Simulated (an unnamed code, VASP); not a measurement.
# Cross-check of InP between VASP and the unnamed code, part 2 of 2

Aim: how closely do two programs agree when they are given the same cell, functional and k mesh? The cell is generated by rule, not measured, and may not be a known phase. Of the first pair: The structure shown is the start of the unnamed-code relaxation below; VASP solves that cell, so the two are compared at the walk's first step.

VASP 6.6.1 and the unnamed code.

So far: The starting structure; the unnamed code: relaxation, r2SCAN; VASP: single point, r2SCAN, start cell, pair 1.

## (3) VASP: single point, r2SCAN, start cell, pair 1 (continued)

Level of this step: r2SCAN; plane waves and PAW (In_d, P); invented cell (VASP).

Numbers of over 12 decimals in the logs are rounded to 6 here.

Parts of OUTCAR (step 3):

```text
ion  position               nearest neighbor table
   1  0.000  0.000  0.000-   6 2.54   6 2.54   6 2.54   4 2.61
   2  0.333  0.667  0.333-   4 2.54   4 2.54   4 2.54   5 2.61
   3  0.667  0.333  0.667-   5 2.54   5 2.54   5 2.54   6 2.61
   4  0.000  0.000  0.250-   2 2.54   2 2.54   2 2.54   1 2.61
   5  0.333  0.667  0.583-   3 2.54   3 2.54   3 2.54   2 2.61
   6  0.667  0.333  0.917-   1 2.54   1 2.54   1 2.54   3 2.61

  LATTYP: Found a hexagonal cell.
 ALAT       =     4.1400000000
 C/A-ratio  =     2.5242797101

 Subroutine GETGRP returns: Found  6 space group operations
 (whereof  6 operations were pure point group operations)

The static configuration has the point symmetry C_3v.

 Found     24 irreducible k-points:

   k-points           NKPTS =     24   k-points in BZ     NKDIM =     24   number of bands    NBANDS=     33

   dimension x,y,z NGX =    28 NGY =   28 NGZ =   72
   dimension x,y,z NGXF=    56 NGYF=   56 NGZF=  144

   ENCUT  =  440.0 eV  32.34 Ry    5.69 a.u.   7.08  7.08 17.87*2*pi/ulx,y,z

   NELECT =      54.0000    total number of electrons

 k-points in reciprocal lattice and weights: Automatic mesh
   0.00000000  0.00000000  0.00000000       0.007
   0.16666667  0.00000000  0.00000000       0.042
   0.33333333  0.00000000  0.00000000       0.042
   0.50000000  0.00000000  0.00000000       0.021
   0.16666667  0.16666667  0.00000000       0.042
   0.33333333  0.16666667  0.00000000       0.083
   0.33333333  0.33333333  0.00000000       0.014
   0.00000000  0.00000000  0.25000000       0.014
   0.16666667  0.00000000  0.25000000       0.042
[...]
0.33333333  0.16666667  0.50000000       0.083
   0.33333333  0.33333333  0.50000000       0.014

 average (electrostatic) potential at core
       1-101.4921       2-101.4921       3-101.4921       4 -86.0063       5 -86.0064
       6 -86.0064

 E-fermi :   5.2343

 k-point     1 :       0.0000    0.0000    0.0000
  band No.  band energies     occupation
    ...
     23       4.0532      2.00000
     24       4.0532      2.00000
     25       4.6525      2.00000
     26       4.7532      2.00000
     27       4.7532      2.00000
     28       5.7155      0.00000
     29       6.8637      0.00000
     30       6.8637      0.00000
     31       8.9323      0.00000
     32       9.2933      0.00000
    ...

 k-point     2 :       0.1667    0.0000    0.0000
  band No.  band energies     occupation
    ...
     23       3.0062      2.00000
     24       3.4448      2.00000
     25       3.9684      2.00000
     26       4.3210      2.00000
     27       4.3929      2.00000
     28       6.8537      0.00000
     29       7.8398      0.00000
     30       7.9797      0.00000
     31       8.9068      0.00000
     32       9.1973      0.00000
    ...

 k-point     3 :       0.3333    0.0000    0.0000
  band No.  band energies     occupation
    ...
     23       2.2257      2.00000
     24       2.7609      2.00000
     25       3.5228      2.00000
     26       3.6072      2.00000
     27       3.6528      2.00000
     28       7.2486      0.00000
     29       7.3266      0.00000
     30       7.9393      0.00000
     31       7.9501      0.00000
     32       9.0525      0.00000
    ...

  Total        1.0196764      1.0196763     -2.8586337      0.0000000      0.0000000     -0.0000000
  in kB       10.5318297     10.5318287    -29.5256844      0.0000000      0.0000000     -0.0000000
  external PRESSURE =      -2.8206753 kB  Pullay stress =       0.0000000 kB

  energy-cutoff  :      440.00
  volume of cell :      155.12
      direct lattice vectors                 reciprocal lattice vectors
     4.140000000  0.000000000  0.000000000     0.241545894  0.139456593  0.000000000
    -2.070000000  3.585345000  0.000000000     0.000000000  0.278913187  0.000000000
     0.000000000  0.000000000 10.450518000     0.000000000  0.000000000  0.095689037

 POSITION                                       TOTAL-FORCE (eV/Angst)
 -----------------------------------------------------------------------------------
      0.00000      0.00000      0.00000         0.000000     -0.000000      0.229007
     -0.00000      2.39023      3.48351        -0.000000     -0.000000      0.229007
      2.07000      1.19511      6.96701         0.000000     -0.000000      0.229007
      0.00000      0.00000      2.61263         0.000000      0.000000     -0.229007
     -0.00000      2.39023      6.09614        -0.000000      0.000000     -0.229007
      2.07000      1.19511      9.57964         0.000000      0.000000     -0.229007
 -----------------------------------------------------------------------------------
    total drift:                               -0.000000      0.000003     -0.004407

  FREE ENERGIE OF THE ION-ELECTRON SYSTEM (eV)
  ---------------------------------------------------
  free  energy   TOTEN  =       -96.8383197013 eV

  energy  without entropy=      -96.8383197013  energy(sigma->0) =      -96.83831970

 total charge
# of ion       s       p       d       tot
------------------------------------------
    1        0.815   0.777   9.900  11.492
    2        0.815   0.777   9.900  11.492
    3        0.815   0.777   9.900  11.492
    4        1.018   1.503   0.000   2.522
    5        1.018   1.503   0.000   2.522
    6        1.018   1.503   0.000   2.522
--------------------------------------------------
tot          5.501   6.840  29.699  42.041

[... 3 further parts left out ...]
```

The run ends at a pressure of -0.28 GPa, with forces up to 0.23 eV/Å.

## (4) Side by side

Known differences besides the potentials themselves: VASP keeps PBE cores, the unnamed code makes them for the functional; fixed occupations in the unnamed code, narrow Gaussian smearing in VASP; the cutoff is 500 eV in the unnamed code and 440 eV in VASP. Total energies have different zeros and are not compared.

Forces (eV/Å; atoms numbered as in POSCAR):

```tsv
atom	unnamed code x, y, z	VASP x, y, z
In1	0.000, 0.000, 0.234	0.000, 0.000, 0.229
In2	0.000, 0.000, 0.234	0.000, 0.000, 0.229
In3	0.000, 0.000, 0.234	0.000, 0.000, 0.229
P4	0.000, 0.000, -0.234	0.000, 0.000, -0.229
P5	0.000, 0.000, -0.234	0.000, 0.000, -0.229
P6	0.000, 0.000, -0.234	0.000, 0.000, -0.229
```

The forces differ by 2.7 meV/Å r.m.s., which is 2.0 % of the r.m.s. force of 0.132 eV/Å (both taken over all components). VASP's last cycles still show a density residual of 5e-03, so its state may not be settled.

## (5) the unnamed code: relaxation, r2SCAN

This run makes the geometry at which the two programs are then compared. The cell compared in this pair holds 152.61 Å³, against 155.12 Å³ for the pair before.

The structure compared here is the end of the unnamed-code relaxation.

This is the run of step 2 again, met here at its other cell.

## (6) VASP: single point, r2SCAN, cell relaxed in part, pair 2

The same cell, functional and mesh now go to VASP, with its own data sets.

The input, INCAR:

```
SYSTEM = InP
PREC = Accurate
ENCUT = 550
EDIFF = 1E-06
NELM = 120
ISMEAR = 0
SIGMA = 0.01
LREAL = .FALSE.
ALGO = Normal
METAGGA = R2SCAN
LASPH = .TRUE.
NBANDS = 33
LORBIT = 11
LWAVE = .FALSE.
LCHARG = .FALSE.
ISIF = 2
GGA_COMPAT = .FALSE.
EFERMI = MIDGAP
LMIXTAU = .TRUE.
KPAR = 2
```

The input, POSCAR:

```
InP
1.0
    4.1400000000      0.0000000000      0.0000000000
   -2.0700000000      3.5853451717      0.0000000000
    0.0000000000      0.0000000000     10.2816717210
In P
3 3
Direct
    0.0000000000      0.0000000000      0.0007734144
    0.3333333333      0.6666666667      0.3341067477
    0.6666666667      0.3333333333      0.6674400810
    0.0000000000      0.0000000000      0.2492265856
    0.3333333333      0.6666666667      0.5825599190
    0.6666666667      0.3333333333      0.9158932523
```

The input, KPOINTS:

```
Automatic mesh
0
Gamma
6 6 4
0 0 0
```

The projector-augmented-wave data sets are In_d and P (PBE family, release 64).

The run is started by

```bash
> mpirun -np 2 vasp_std
```

Output:

```text
[banner, memory and clock lines left out]
running    2 mpi-ranks, on    1 nodes
[...]
[... a notice as in an earlier step ...]

 LDA part: xc-table for (None), standard interpolation
 POSCAR, INCAR and KPOINTS ok, starting setup
[...]
entering main loop
       N       E                     dE             d eps       ncg     rms          rms(c)
DAV:   1     0.443629228153E+03    0.44363E+03   -0.25970E+04  1584   0.200E+03
DAV:   2    -0.432288647960E+02   -0.48686E+03   -0.47825E+03  1600   0.480E+02
DAV:   3    -0.104405024470E+03   -0.61176E+02   -0.60026E+02  1912   0.188E+02
DAV:   4    -0.107528730113E+03   -0.31237E+01   -0.31127E+01  2000   0.424E+01
[...]
DAV:  21    -0.968712455292E+02   -0.27257E-04   -0.78266E-05  2028   0.589E-02    0.280E-02
DAV:  22    -0.968712483538E+02   -0.28245E-05   -0.17611E-05  1756   0.305E-02    0.357E-02
DAV:  23    -0.968712483623E+02   -0.85784E-08   -0.42532E-07  1114   0.591E-03
   1 F= -.96871248E+02 E0= -.96871248E+02  d E =0.000000E+00
```

Parts of OUTCAR (step 6):

```text
  Total        1.1897405      1.1897405     -0.1099534      0.0000000      0.0000000      0.0000000
  in kB       12.4901538     12.4901538     -1.1543145      0.0000000      0.0000000      0.0000000
  external PRESSURE =       7.9419977 kB  Pullay stress =       0.0000000 kB

 POSITION                                       TOTAL-FORCE (eV/Angst)
 -----------------------------------------------------------------------------------
      0.00000      0.00000      0.00795        -0.000000      0.000000     -0.000827
     -0.00000      2.39023      3.43518        -0.000000     -0.000000     -0.000827
      2.07000      1.19512      6.86240        -0.000000      0.000000     -0.000827
      0.00000      0.00000      2.56247         0.000000     -0.000000      0.000827
     -0.00000      2.39023      5.98969         0.000000     -0.000000      0.000827
      2.07000      1.19512      9.41691         0.000000     -0.000000      0.000827
 -----------------------------------------------------------------------------------
    total drift:                                0.000000     -0.000001     -0.000631

  FREE ENERGIE OF THE ION-ELECTRON SYSTEM (eV)
  ---------------------------------------------------
  free  energy   TOTEN  =       -96.8712483623 eV

  energy  without entropy=      -96.8712483623  energy(sigma->0) =      -96.87124836

[... 1 part as in an earlier step ...]

[... 2 further parts left out ...]
[key lines of the parts left out:]
E-fermi :   5.4646
```

The run ends at a pressure of 0.79 GPa, with forces up to 8.3e-4 eV/Å.

## (7) Differences

What differs besides the data sets and the points named for the pairs above, as far as they apply: the cutoff is 500 eV in the unnamed code and 550 eV in VASP; the unnamed code's pressure holds a Pulay correction, VASP's none. Total energies have different zeros and are not compared.

The two programs side by side:

```tsv
quantity	unnamed code	VASP	difference
pressure (GPa)	0.90	0.79	+0.10
gap on the k mesh (eV)	1.065	1.068	-0.003
```

A gap on the mesh is an upper bound, since the band edges may lie between its points. VASP's last cycles still show a density residual of 4e-03, so its state may not be settled.

## (8) Summary of results

```yaml
r_m_s_force_difference_single_point_r2scan_start_cell_pair_1: 2.7 meV/Å
difference_in_gap_on_the_k_mesh_single_point_r2scan_cell_relaxed_in_part_pair_2: -0.0034 eV
```

**Reading.** The r.m.s. force difference is 2.7 meV/Å (single point, r2SCAN, start cell, pair 1), within the 12 meV/Å picked in this series as the mark of a large difference. How closely two codes agree says nothing of how well the functional describes the real material.

[Lines on the potential files, build, host, timing and source positions are cut from VASP's logs without a mark.]

[Logs are printed without paths, hosts, clocks, repeated set-up lines and the standing remarks that a program may print on its own settings, such as how far it seeks lower states.]

[Hosts, paths, dates, database ids (printed as entryN), source tags and the programs' standing remarks are cut or masked in the printed files.]

[VASP runs that did not converge can be left out without a line of their own.]
